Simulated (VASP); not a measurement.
All values below come from LDA (Ceperley-Alder, Perdew-Zunger), VASP's LDA PAW potentials (set 64) (plane waves; VASP 6.6.1).

VASP input:

KPOINTS:
```
Automatic mesh
0
Gamma
9 9 7
0 0 0
```

**INCAR**
```
NELM  =  100   ! most electronic steps
EDIFF  =  1E-6   ! SCF stop (eV)
ENCUT  =  300
ISIF  =  2   ! forces and stress, cell fixed
LMAXMIX  =  6   ! l cut-off of mixed one-centre charges
LWAVE  =  .FALSE.
SIGMA  =  0.1
LCHARG  =  .FALSE.
SYSTEM  =  NbIr
ALGO  =  Normal   ! blocked Davidson
PREC  =  Accurate
LREAL  =  .FALSE.   ! projection in real space or not
LASPH  =  .TRUE.   ! aspherical one-centre terms
ISMEAR  =  -1
```

File POSCAR:
```
NbIr
2.8206650
  1.0000000000   0.0000000000   0.0000000000
  0.0000000000   1.0000000000   0.0000000000
  0.0000000000   0.0000000000   1.3460184035
Nb Ir
1 1
Cartesian
  0.5000000000   0.5000000000   0.6730092017
  0.0000000000   0.0000000000   0.0000000000
```

POTCAR, in this order: Nb_sv Ir (LDA.64 set). Program: vasp_std.

Output

OSZICAR:
```
       N       E                     dE             d eps       ncg     rms          rms(c)
DAV:   1     0.153485850353E+03    0.15349E+03   -0.90233E+03  1936   0.101E+03
DAV:   2    -0.140819968685E+02   -0.16757E+03   -0.16367E+03  2304   0.417E+02
DAV:   3    -0.235078863267E+02   -0.94259E+01   -0.92757E+01  3257   0.770E+01
DAV:   4    -0.238116681983E+02   -0.30378E+00   -0.30269E+00  2243   0.123E+01
DAV:   5    -0.238265716739E+02   -0.14903E-01   -0.14894E-01  3165   0.262E+00    0.149E+01
DAV:   6    -0.228828904770E+02    0.94368E+00   -0.20058E+00  2248   0.162E+01    0.473E+00
DAV:   7    -0.227625000609E+02    0.12039E+00   -0.12935E+00  3207   0.105E+01    0.252E+00
DAV:   8    -0.226858252316E+02    0.76675E-01   -0.33545E-01  2784   0.539E+00    0.940E-01
DAV:   9    -0.226817428531E+02    0.40824E-02   -0.10491E-02  2097   0.110E+00    0.404E-01
DAV:  10    -0.226807044367E+02    0.10384E-02   -0.19608E-03  2928   0.486E-01    0.298E-02
DAV:  11    -0.226807017249E+02    0.27118E-05   -0.11328E-04  2916   0.857E-02    0.149E-02
DAV:  12    -0.226807015309E+02    0.19403E-06   -0.67004E-06  2343   0.342E-02
   1 F= -.22680702E+02 E0= -.22652730E+02  d E =-.559434E-01
```

OUTCAR:
```
------------------------ aborting loop because EDIFF is reached ----------------------------------------
  FORCE on cell =-STRESS in cart. coord.  units (eV):
  Direction    XX          YY          ZZ          XY          YZ          ZX
  --------------------------------------------------------------------------------------
  Total        0.3939285      0.3939285      1.2939773      0.0000000      0.0000000      0.0000000
  in kB       20.8940430     20.8940430     68.6328009      0.0000000      0.0000000      0.0000000
  external PRESSURE =      36.8069623 kB  Pullay stress =       0.0000000 kB
  volume of cell :       30.21
      direct lattice vectors                 reciprocal lattice vectors
     2.820665000  0.000000000  0.000000000     0.354526326  0.000000000  0.000000000
     0.000000000  2.820665000  0.000000000     0.000000000  0.354526326  0.000000000
     0.000000000  0.000000000  3.796667000     0.000000000  0.000000000  0.263388915
  FREE ENERGIE OF THE ION-ELECTRON SYSTEM (eV)
  ---------------------------------------------------
  free  energy   TOTEN  =       -22.6807015309 eV

  energy  without entropy=      -22.6247581538  energy(sigma->0) =      -22.65272984
```
(Selected blocks of OUTCAR.)

**OUTCAR**
```
 val. band max:       11.5289477991   @ k =   0.2222   0.1111   0.2857

 cond. band min:      11.5551777519   @ k =   0.3333   0.1111   0.1429


 Fermi energy:        11.5393547050

 k-point     1 :       0.0000    0.0000    0.0000
  band No.  band energies     occupation
      1     -42.9195      2.00000
      2     -19.2160      2.00000
      3     -18.6188      2.00000
      4     -18.6188      2.00000
      5       2.8607      2.00000
      6       5.3285      2.00000
      7       5.7067      2.00000
      8       9.1133      2.00000
      9       9.1133      2.00000
     10      10.5564      1.99989
     11      11.2042      1.93231
     12      13.1541      0.00000
     13      15.6977      0.00000
     14      16.1704      0.00000
     15      16.2741      0.00000

 k-point     2 :       0.1111    0.0000    0.0000
  band No.  band energies     occupation
      1     -42.9039      2.00000
      2     -19.2050      2.00000
      3     -18.7579      2.00000
      4     -18.6077      2.00000
      5       3.2096      2.00000
      6       5.5614      2.00000
      7       5.9736      2.00000
      8       8.9244      2.00000
      9       9.2297      2.00000
     10      10.7444      1.99929
     11      10.9875      1.99201
     12      13.1352      0.00000
     13      13.7433      0.00000
     14      15.5506      0.00000
     15      16.0793      0.00000

 k-point     3 :       0.2222    0.0000    0.0000
  band No.  band energies     occupation
      1     -42.8646      2.00000
      2     -19.1783      2.00000
      3     -19.0991      2.00000
      4     -18.5796      2.00000
      5       4.1539      2.00000
      6       6.0787      2.00000
      7       6.7896      2.00000
      8       8.5078      2.00000
      9       9.5544      2.00000
     10      10.4839      1.99995
     11      10.9550      1.99422
     12      11.8928      0.05667
     13      13.3821      0.00000
     14      14.3586      0.00000
     15      15.5565      0.00000
...
```

At this cut-off the stress carries a Pulay error, which pulls relaxed volumes low. Unless said otherwise, spin-orbit coupling is left out, though it shifts the bands of the heavy elements here.

The structure comes from a computed database's NbIr entry (P4/mmm); how it stands against other phases isn't given here. The cell was not relaxed at this level, and its volume differs by -5.9 % from the start's.
